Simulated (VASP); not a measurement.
These are PBE GGA with D3 dispersion (Becke-Johnson damping), VASP's PBE PAW potentials (set 64) (plane waves; VASP 6.6.1) values and carry that method's errors.

A VASP calculation is set up with these files.

**KPOINTS**
```
Automatic mesh
0
Gamma
12 12 1
0 0 0
```

POSCAR:
```
WS2 bilayer
1
    3.2231067137     0.0000000000     0.0000000000
   -1.6115533568     2.7912922703     0.0000000000
    0.0000000000     0.0000000000    25.1554149066
W S
2 4
Direct
  0.6666670000   0.3333330000   0.3784285006
  0.3333330000   0.6666670000   0.6215714994
  0.3333330000   0.6666670000   0.4410220038
  0.3333330000   0.6666670000   0.3157881722
  0.6666670000   0.3333330000   0.6842118278
  0.6666670000   0.3333330000   0.5589779962
```

### INCAR
```
ALGO  =  Normal
EDIFF  =  1E-6
EDIFFG  =  -0.02
ENCUT  =  400
GGA  =  PE
IBRION  =  2
ISIF  =  2
ISMEAR  =  0
IVDW  =  12
LASPH  =  .TRUE.
LCHARG  =  .FALSE.
LMAXMIX  =  6
LREAL  =  .FALSE.
LWAVE  =  .FALSE.
NELM  =  100
NSW  =  30
PREC  =  Accurate
SIGMA  =  0.05
SYSTEM  =  WS2 bilayer
```

POTCAR, in this order: W_sv S (PBE.64 set). Program: vasp_std.

Output of the run:

**OUTCAR**
```
 ion  position               nearest neighbor table
   1  0.667  0.333  0.378-   3 2.44   3 2.44   3 2.44   4 2.44   4 2.44   4 2.44
   2  0.333  0.667  0.622-   6 2.44   6 2.44   6 2.44   5 2.44   5 2.44   5 2.44
   3  0.333  0.667  0.441-   1 2.44   1 2.44   1 2.44
   4  0.333  0.667  0.316-   1 2.44   1 2.44   1 2.44
   5  0.667  0.333  0.684-   2 2.44   2 2.44   2 2.44
   6  0.667  0.333  0.559-   2 2.44   2 2.44   2 2.44
  LATTYP: Found a hexagonal cell.
 ALAT       =     3.2231067137
 C/A-ratio  =     7.8047105297
 Subroutine PRICEL returns:
 Original cell was already a primitive cell.
 Subroutine GETGRP returns: Found 12 space group operations
The static configuration has the point symmetry D_3d.
The dynamic configuration has the point symmetry D_3d.
 Subroutine INISYM returns: Found 12 space group operations
 Subroutine IBZKPT returns following result:
 Found     19 irreducible k-points:

 Following reciprocal coordinates:
            Coordinates               Weight
  0.000000  0.000000  0.000000      1.000000
  0.083333 -0.000000  0.000000      6.000000
  0.166667 -0.000000  0.000000      6.000000
  0.250000 -0.000000  0.000000      6.000000
...
```

### OSZICAR
```
       N       E                     dE             d eps       ncg     rms          rms(c)
DAV:   1     0.431713375646E+03    0.43171E+03   -0.25167E+04  1458   0.121E+03
DAV:   2    -0.183026152683E+02   -0.45002E+03   -0.44113E+03  1507   0.336E+02
DAV:   3    -0.491588762265E+02   -0.30856E+02   -0.30652E+02  1493   0.866E+01
DAV:   4    -0.501689522423E+02   -0.10101E+01   -0.10078E+01  1537   0.163E+01
DAV:   5    -0.501969191730E+02   -0.27967E-01   -0.27949E-01  1497   0.279E+00    0.351E+01
DAV:   6    -0.476391148236E+02    0.25578E+01   -0.16927E+01  1403   0.229E+01    0.158E+01
DAV:   7    -0.474000661640E+02    0.23905E+00   -0.43863E+00  1417   0.974E+00    0.605E+00
DAV:   8    -0.472620219720E+02    0.13804E+00   -0.65344E-01  1592   0.473E+00    0.181E+00
DAV:   9    -0.472636020756E+02   -0.15801E-02   -0.79594E-02  1609   0.140E+00    0.903E-01
DAV:  10    -0.472604622436E+02    0.31398E-02   -0.28711E-02  1480   0.104E+00    0.254E-01
DAV:  11    -0.472601555087E+02    0.30673E-03   -0.39247E-03  1566   0.382E-01    0.181E-01
DAV:  12    -0.472600547520E+02    0.10076E-03   -0.36875E-04  1559   0.119E-01    0.681E-02
DAV:  13    -0.472600391423E+02    0.15610E-04   -0.15087E-04  1485   0.534E-02    0.185E-02
DAV:  14    -0.472600798420E+02   -0.40700E-04   -0.42387E-05  1391   0.277E-02    0.139E-02
DAV:  15    -0.472601413681E+02   -0.61526E-04   -0.20591E-05  1285   0.146E-02    0.131E-02
DAV:  16    -0.472601831478E+02   -0.41780E-04   -0.42848E-06  1207   0.872E-03    0.472E-03
DAV:  17    -0.472602128111E+02   -0.29663E-04   -0.38534E-06  1181   0.528E-03    0.384E-03
DAV:  18    -0.472602284329E+02   -0.15622E-04   -0.13443E-06  1057   0.412E-03    0.184E-03
DAV:  19    -0.472602400074E+02   -0.11575E-04   -0.10843E-06  1038   0.228E-03    0.125E-03
DAV:  20    -0.472602510557E+02   -0.11048E-04   -0.28709E-07   992   0.168E-03    0.645E-04
DAV:  21    -0.472602593090E+02   -0.82533E-05   -0.40637E-07  1022   0.131E-03    0.296E-04
DAV:  22    -0.472602621248E+02   -0.28158E-05   -0.12016E-07   968   0.744E-04    0.283E-04
DAV:  23    -0.472602631942E+02   -0.10694E-05   -0.58907E-08   939   0.519E-04    0.109E-04
DAV:  24    -0.472602635117E+02   -0.31754E-06   -0.21680E-08   876   0.275E-04
   1 F= -.49378178E+02 E0= -.49378178E+02  d E =-.493782E+02
       N       E                     dE             d eps       ncg     rms          rms(c)
DAV:   1    -0.472674856494E+02   -0.72225E-02   -0.18690E+00  1199   0.549E+00    0.146E+00
DAV:   2    -0.472753172270E+02   -0.78316E-02   -0.96140E-02  1450   0.138E+00    0.540E-01
DAV:   3    -0.472751344356E+02    0.18279E-03   -0.19343E-03  1499   0.247E-01    0.388E-01
DAV:   4    -0.472751518068E+02   -0.17371E-04   -0.14784E-03  1465   0.185E-01    0.136E-01
DAV:   5    -0.472750662530E+02    0.85554E-04   -0.37762E-04  1367   0.104E-01    0.634E-02
DAV:   6    -0.472750653659E+02    0.88715E-06   -0.31246E-05  1535   0.233E-02    0.282E-02
DAV:   7    -0.472750647987E+02    0.56722E-06   -0.43056E-06  1274   0.106E-02
   2 F= -.49396647E+02 E0= -.49396647E+02  d E =-.184689E-01
       N       E                     dE             d eps       ncg     rms          rms(c)
DAV:   1    -0.472748393749E+02    0.22599E-03   -0.10272E-02  1255   0.409E-01    0.107E-01
DAV:   2    -0.472748840973E+02   -0.44722E-04   -0.53078E-04  1457   0.102E-01    0.397E-02
DAV:   3    -0.472748844092E+02   -0.31187E-06   -0.10973E-05  1296   0.188E-02    0.273E-02
DAV:   4    -0.472748865552E+02   -0.21461E-05   -0.66147E-06  1260   0.133E-02    0.906E-03
DAV:   5    -0.472748860091E+02    0.54608E-06   -0.15282E-06   878   0.756E-03
   3 F= -.49396740E+02 E0= -.49396740E+02  d E =-.185617E-01
```

File OUTCAR:
```
------------------------ aborting loop because EDIFF is reached ----------------------------------------
 Edisp (eV)   -2.12185
  FORCE on cell =-STRESS in cart. coord.  units (eV):
  Direction    XX          YY          ZZ          XY          YZ          ZX
  --------------------------------------------------------------------------------------
  Total      -4.03239    -4.03239    -0.27558    -0.00000     0.00000     0.00000
  in kB     -28.54706   -28.54706    -1.95094    -0.00000     0.00000     0.00000
  external pressure =      -19.68 kB  Pullay stress =        0.00 kB
  volume of cell :      226.31
      direct lattice vectors                 reciprocal lattice vectors
     3.223106714  0.000000000  0.000000000     0.310259662  0.179128501  0.000000000
    -1.611553357  2.791292270  0.000000000     0.000000000  0.358257002  0.000000000
     0.000000000  0.000000000 25.155414907     0.000000000  0.000000000  0.039752872
 POSITION                                       TOTAL-FORCE (eV/Angst)
 -----------------------------------------------------------------------------------
      1.61155      0.93043      9.52027        -0.000000      0.000000     -0.002801
     -0.00000      1.86086     15.63514         0.000000      0.000000      0.002801
     -0.00000      1.86086     11.07233         0.000000     -0.000000      0.018854
     -0.00000      1.86086      7.96562        -0.000000     -0.000000      0.017735
      1.61155      0.93043     17.18980        -0.000000      0.000000     -0.017735
      1.61155      0.93043     14.08309        -0.000000      0.000000     -0.018854
 -----------------------------------------------------------------------------------
    total drift:                                0.000000      0.000000      0.000000
  FREE ENERGIE OF THE ION-ELECTRON SYSTEM (eV)
  ---------------------------------------------------
  free  energy   TOTEN  =       -49.3967397620 eV

  energy  without entropy=      -49.3967397620  energy(sigma->0) =      -49.39673976

 reached required accuracy - stopping structural energy minimisation
```
(Selected blocks of OUTCAR.)

**CONTCAR**
```
WS2 bilayer
   1.00000000000000
     3.2231067137000000    0.0000000000000000    0.0000000000000000
    -1.6115533568000000    2.7912922703000000    0.0000000000000000
     0.0000000000000000    0.0000000000000000   25.1554149066000008
  W               S
     2     4
Direct
     0.6666669999999968    0.3333330000000032    0.3784581962606342
     0.3333330000000032    0.6666669999999968    0.6215418037393659
     0.3333330000000032    0.6666669999999968    0.4401568582363284
     0.3333330000000032    0.6666669999999968    0.3166562325747186
     0.6666669999999968    0.3333330000000032    0.6833437674252814
     0.6666669999999968    0.3333330000000032    0.5598431417636717
```

The cell holds a wide vacuum, so values per volume refer to the whole cell.

The cell is a sheet with vacuum, built from a generated structure.
